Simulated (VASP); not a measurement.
Output of a VASP run:

File OSZICAR:
```
       N       E                     dE             d eps       ncg     rms          rms(c)
DAV:   1     0.374988020694E+02    0.37499E+02   -0.37191E+03  3318   0.319E+02
DAV:   2    -0.377816102591E+02   -0.75280E+02   -0.68379E+02  3248   0.122E+02
DAV:   3    -0.421145834484E+02   -0.43330E+01   -0.42530E+01  4036   0.265E+01
DAV:   4    -0.421777029616E+02   -0.63120E-01   -0.63033E-01  4699   0.301E+00
DAV:   5    -0.421783975979E+02   -0.69464E-03   -0.69454E-03  4153   0.261E-01    0.157E+01
DAV:   6    -0.404990411030E+02    0.16794E+01   -0.66123E-01  4593   0.440E+00    0.987E+00
DAV:   7    -0.403481874452E+02    0.15085E+00   -0.19739E-01  3991   0.186E+00    0.261E+00
DAV:   8    -0.406402768742E+02   -0.29209E+00   -0.27690E-01  3691   0.242E+00    0.108E+00
DAV:   9    -0.404148206660E+02    0.22546E+00   -0.11864E-01  3594   0.171E+00    0.837E-01
DAV:  10    -0.405104242056E+02   -0.95604E-01   -0.25430E-02  3553   0.703E-01    0.449E-01
DAV:  11    -0.405080452658E+02    0.23789E-02   -0.71060E-04  4065   0.972E-02    0.324E-01
DAV:  12    -0.405096619793E+02   -0.16167E-02   -0.13249E-03  3219   0.169E-01    0.865E-02
DAV:  13    -0.405103136584E+02   -0.65168E-03   -0.41042E-04  4525   0.101E-01    0.100E-01
DAV:  14    -0.405103161208E+02   -0.24625E-05   -0.16019E-05  3754   0.127E-02    0.112E-01
DAV:  15    -0.405102995464E+02    0.16574E-04   -0.80728E-07  3870   0.445E-03    0.112E-01
DAV:  16    -0.405102919913E+02    0.75551E-05   -0.32693E-07  3483   0.269E-03    0.104E-01
DAV:  17    -0.405103099213E+02   -0.17930E-04   -0.66055E-06  3250   0.118E-02    0.227E-01
DAV:  18    -0.405103958556E+02   -0.85934E-04   -0.58240E-06  3298   0.121E-02    0.290E-01
DAV:  19    -0.405104361699E+02   -0.40314E-04   -0.96548E-06  4718   0.156E-02    0.150E-01
DAV:  20    -0.405104265961E+02    0.95738E-05   -0.62412E-06  4737   0.112E-02    0.845E-03
DAV:  21    -0.405104347595E+02   -0.81634E-05   -0.15827E-06  4170   0.519E-03    0.217E-02
DAV:  22    -0.405104267171E+02    0.80424E-05   -0.18485E-07  4728   0.218E-03    0.637E-03
DAV:  23    -0.405104281153E+02   -0.13982E-05   -0.55556E-08  3042   0.138E-03    0.425E-03
DAV:  24    -0.405104263438E+02    0.17715E-05   -0.39634E-08  3196   0.106E-03    0.329E-03
DAV:  25    -0.405104255892E+02    0.75455E-06   -0.70093E-09  1760   0.561E-04    0.287E-03
DAV:  26    -0.405104264672E+02   -0.87798E-06   -0.61945E-09  2431   0.484E-04    0.758E-04
DAV:  27    -0.405104259424E+02    0.52483E-06   -0.23931E-09  1707   0.327E-04    0.574E-04
DAV:  28    -0.405104260998E+02   -0.15744E-06   -0.89326E-10  1697   0.189E-04    0.276E-04
DAV:  29    -0.405104262597E+02   -0.15993E-06   -0.48025E-10  1701   0.148E-04    0.173E-04
DAV:  30    -0.405104262060E+02    0.53754E-07   -0.22514E-10  1685   0.105E-04
   1 F= -.40510426E+02 E0= -.40510426E+02  d E =-.475979E-27
 imaginary and real dielectric function
```

File OUTCAR:
```
------------------------ aborting loop because EDIFF is reached ----------------------------------------
  FORCE on cell =-STRESS in cart. coord.  units (eV):
  Direction    XX          YY          ZZ          XY          YZ          ZX
  --------------------------------------------------------------------------------------
  Total       -0.0041613     -0.0041613     -0.0041613      0.0000000      0.0000000      0.0000000
  in kB       -0.1330923     -0.1330923     -0.1330923      0.0000000      0.0000000      0.0000000
  external PRESSURE =      -0.1330923 kB  Pullay stress =       0.0000000 kB
  volume of cell :       50.09
      direct lattice vectors                 reciprocal lattice vectors
     0.000000000  2.925854670  2.925854670    -0.170890238  0.170890238  0.170890238
     2.925854670  0.000000000  2.925854670     0.170890238 -0.170890238  0.170890238
     2.925854670  2.925854670  0.000000000     0.170890238  0.170890238 -0.170890238
 POSITION                                       TOTAL-FORCE (eV/Angst)
 -----------------------------------------------------------------------------------
      0.00000      0.00000      0.00000        -0.000000      0.000000      0.000000
      2.92585      2.92585      2.92585         0.000000     -0.000000     -0.000000
 -----------------------------------------------------------------------------------
    total drift:                                0.000000      0.000000      0.000000
  FREE ENERGIE OF THE ION-ELECTRON SYSTEM (eV)
  ---------------------------------------------------
  free  energy   TOTEN  =       -40.5104262060 eV

  energy  without entropy=      -40.5104262060  energy(sigma->0) =      -40.51042621

 plasma frequency squared (from intraband transitions) (eV^2)
  --------------------------------------------------------------------------------------
       0.000       0.000       0.000
       0.000       0.000       0.000
       0.000       0.000       0.000

 plasma frequency squared (from interband transitions, int dw w eps(2)(w)) (eV^2)
  --------------------------------------------------------------------------------------
     454.231       0.000       0.000      -0.000       0.000      -0.000
       0.000       0.000     454.231       0.000       0.000      -0.000
       0.000       0.000       0.000       0.000     454.231       0.000
```
(Selected blocks of OUTCAR.)

POSCAR:
```
EuS
1
    0.0000000000     2.9258546701     2.9258546701
    2.9258546701     0.0000000000     2.9258546701
    2.9258546701     2.9258546701     0.0000000000
Eu S
1 1
Direct
  0.0000000000   0.0000000000   0.0000000000
  0.5000000000   0.5000000000   0.5000000000
```

### Question
Reconstruct the remaining input files.

### Answer
Several could match; the one computed here: the input of the run itself, r2SCAN meta-GGA, plane waves, VASP's PBE PAW potentials (set 64).

**INCAR**
```
# general
SYSTEM  = EuS
PREC    = Accurate
ENCUT   = 400
LREAL   = F   # projection in real space or not
LASPH   = T   # aspherical one-centre terms
NBANDS  = 33

# electronic loop
EDIFF   = 1E-7
NELM    = 100   # most electronic steps
ALGO    = Normal   # blocked Davidson
LMAXMIX = 6   # l cut-off of mixed one-centre charges
LMIXTAU = T

# smearing
ISMEAR  = 0   # Gaussian
SIGMA   = 0.01   # width (eV)

# functional
METAGGA = R2SCAN

# output
LWAVE   = F
LCHARG  = F
NEDOS   = 1001   # DOS grid

# other
LOPTICS = T
LPEAD   = T
CSHIFT  = 0.1
```

File KPOINTS:
```
Automatic mesh
0
Gamma
10 10 10
0 0 0
```

POTCAR, in this order: Eu_2 S (PBE.64 set). Program: vasp_std.

The 4f electrons are frozen in the core of the lanthanide potential, so 4f levels, which can set the real gap, and their magnetism are missing. The dielectric response may not be converged in the k-mesh; for small gaps it tends to come out too large.

The compound is EuS in the rock salt structure. It was relaxed first, which changed the volume by -6 %.
